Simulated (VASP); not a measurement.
# KAs4PIO6 (a cell with a defect) in VASP: notebook, part 2 of 2

VASP 6.6.1. The steps go on from the part before.

### Step 4. Single point, LDA

Contents of INCAR:

```
PREC = Accurate
ENCUT = 520
EDIFF = 1E-6
ISMEAR = -1
SIGMA = 0.1
LREAL = False
LASPH = True
NELM = 100
ALGO = Fast
ISIF = 2
LWAVE = False
LCHARG = False
GGA = CA
NBANDS = 50
```

Contents of KPOINTS:

```
Automatic mesh
0
Gamma
  3 3 2
```

Contents of POSCAR:

```
KAs4PIO6
1.0
    2.6796590000      4.8978340000      0.0899110000
   -2.8523600000      4.9975430000      0.0746840000
    0.0264360000      0.1649910000      9.6914830000
I As O K P
1 4 6 1 1
Direct
    0.0578964447      0.9669726309      0.0203254846
    0.3248994323      0.3804224934      0.2450906114
    0.6493192706      0.6979827690      0.2299101087
    0.3260329539      0.3609445738      0.7536210162
    0.6871572674      0.6626326042      0.7821750241
    0.4431113610      0.5650788143      0.3448275221
    0.5216609119      0.9913118758      0.3287556517
   -0.0179771465      0.4945991124      0.3393988003
    1.0259719741      0.5224242087      0.6650734572
    0.5641962902      0.0015093726      0.7221064951
    0.5147713500      0.5090371418      0.6485285547
    0.0448738937     -0.0123611440      0.5053273604
    0.4591335190      0.4189780934      0.0004194287
```

Potentials or basis: VASP PAW LDA potentials, release 64 (I, As, O, K_sv, P).

On the command line:

```bash
cat potpaw_LDA.64/I/POTCAR potpaw_LDA.64/As/POTCAR potpaw_LDA.64/O/POTCAR potpaw_LDA.64/K_sv/POTCAR potpaw_LDA.64/P/POTCAR > POTCAR
mpirun -np 1 vasp_std > vasp.out
```

OUTCAR:

```text
PREC = Accurate
   ENCUT = 520
   EDIFF = 1E-6
   ISMEAR = -1
   LREAL = False
   LASPH = True
   NELM = 100
   ISIF = 2
   GGA = CA

 ion  position               nearest neighbor table
   1  0.058  0.967  0.020-  13 2.76  13 2.98
   2  0.325  0.380  0.245-   6 1.82   8 1.88   7 2.06  13 2.50
   3  0.649  0.698  0.230-   7 1.75   8 1.93   6 1.99
   4  0.326  0.361  0.754-   9 1.68  10 1.81  11 1.92  13 2.61
   5  0.687  0.663  0.782-  10 1.78   9 1.96  11 2.10
   6  0.443  0.565  0.345-   2 1.82   3 1.99  12 2.75
[... 756 lines left out ...]
  energy-cutoff  :      520.00
  volume of cell :      265.10
      direct lattice vectors                 reciprocal lattice vectors
     2.679659000  4.897834000  0.089911000     0.182651679  0.104282873 -0.002273575
    -2.852360000  4.997543000  0.074684000    -0.178997081  0.097952926 -0.001179323
     0.026436000  0.164991000  9.691483000    -0.000315140 -0.001722305  0.103213563

 POSITION                                       TOTAL-FORCE (eV/Angst)
 -----------------------------------------------------------------------------------
     -2.60247      5.11941      0.27441        -0.050854     -0.237469     -0.115340
     -0.20800      3.53292      2.43292         0.238051     -0.700492      1.601290
     -0.24487      6.70639      2.33868         0.913682     -0.404748      1.678347
     -0.13596      3.52503      7.35998         1.297882      3.566007      1.542149
     -0.02804      6.80617      7.69171         0.478786     -1.435187     -1.514853
     -0.41530      5.05119      3.42393         0.193475      0.614729     -0.970218
     -1.42101      7.56337      3.30707        -0.995047      0.521819     -0.106989
      1.22968      7.33756      3.41451        -0.293105      0.109646     -1.242932
     -1.40296      2.84777      6.48690        -2.239088     -1.807323     -1.479327
      1.52664      2.89002      7.04912         0.611240     -0.776142     -0.898368
     -0.05540      5.17220      6.36950        -0.080352      0.624930      1.853856
     -2.68350      5.23893      4.97517        -0.034142     -0.037503     -0.099851
      0.03526      4.34269      0.07664        -0.040527     -0.038267     -0.247763
 -----------------------------------------------------------------------------------
    total drift:                                0.001612     -0.000077     -0.001480

  FREE ENERGIE OF THE ION-ELECTRON SYSTEM (eV)
  ---------------------------------------------------
  free  energy   TOTEN  =       -74.6398748146 eV

  energy  without entropy=      -74.5438899314  energy(sigma->0) =      -74.59188237
```

OSZICAR:

```text
N       E                     dE             d eps       ncg     rms          rms(c)
DAV:   1     0.500812778906E+03    0.50081E+03   -0.34824E+04  1000   0.134E+03
DAV:   2    -0.279231813036E+02   -0.52874E+03   -0.50812E+03  1242   0.303E+02
DAV:   3    -0.839712085036E+02   -0.56048E+02   -0.55041E+02  1432   0.967E+01
[... 15 lines left out ...]
RMM:  19    -0.746398643665E+02   -0.82928E-05   -0.82277E-05  1606   0.236E-02    0.880E-04
RMM:  20    -0.746398696551E+02   -0.52887E-05   -0.52488E-05  1499   0.181E-02    0.671E-04
RMM:  21    -0.746398723228E+02   -0.26677E-05   -0.26934E-05  1372   0.138E-02    0.435E-04
RMM:  22    -0.746398739179E+02   -0.15951E-05   -0.16491E-05  1197   0.109E-02    0.394E-04
RMM:  23    -0.746398748146E+02   -0.89674E-06   -0.97018E-06  1096   0.870E-03
   1 F= -.74639875E+02 E0= -.74591882E+02  d E =-.959849E-01
```

stdout:

```text
POSCAR found type information on POSCAR I AsO K P
 POSCAR found :  5 types and      13 ions
 scaLAPACK will be used
 LDA part: xc-table for (Slater(with rela. corr.)+CA(PZ))
 , standard interpolation
 POSCAR, INCAR and KPOINTS ok, starting setup
 FFT: planning ... GRIDC
 FFT: planning ... GRID_SOFT
 FFT: planning ... GRID
 WAVECAR not read
 entering main loop
WARNING in EDDRMM: call to ZHEGV failed, returncode =   8  4     31
WARNING in EDDRMM: call to ZHEGV failed, returncode =   6  3     10
WARNING in EDDRMM: call to ZHEGV failed, returncode =   6  3     17
WARNING in EDDRMM: call to ZHEGV failed, returncode =   6  3     19
WARNING in EDDRMM: call to ZHEGV failed, returncode =   6  3     34
WARNING in EDDRMM: call to ZHEGV failed, returncode =   8  4     23
WARNING in EDDRMM: call to ZHEGV failed, returncode =   6  3     13
```

It took 2.7 min on 1 thread of Intel Xeon 6975P-C (Granite Rapids), shared host; peak memory 0.38 GiB.

Results:

| Quantity | Value |
| --- | --- |
| Free energy | -74.6399 eV |
| Pressure | -3.3 GPa |
| Largest force | 4.096 eV/Å |
| Band gap on the k mesh | none (metal or under the smearing width) |

Forces in eV/Å, atoms in the order of the input:
```
I   -0.051 -0.237 -0.115
As   0.238 -0.700  1.601
As   0.914 -0.405  1.678
As   1.298  3.566  1.542
As   0.479 -1.435 -1.515
O    0.193  0.615 -0.970
O   -0.995  0.522 -0.107
O   -0.293  0.110 -1.243
O   -2.239 -1.807 -1.479
O    0.611 -0.776 -0.898
O   -0.080  0.625  1.854
K   -0.034 -0.038 -0.100
P   -0.041 -0.038 -0.248
```

Levels at points of the mesh, in eV from the Fermi level:
```csv
k point,band 34,band 35,band 36,band 37,band 38,band 39,band 40,band 41,band 42,band 43
"(0.00, 0.00, 0.00)",-3.07,-3.00,-2.76,-2.51,-0.91,-0.57,0.21,0.99,1.02,1.73
"(0.00, 0.00, 0.50)",-3.03,-2.94,-2.68,-2.42,-0.89,-0.60,0.26,0.88,1.10,1.69
```

Caveat: the k mesh is coarse (spacing up to 0.44 Å⁻¹), so the values aren't converged; an odd number of electrons without spin polarisation forces a metal; a magnetic or distorted state may lie lower. Spin-orbit coupling is left out, which matters for the levels of I.
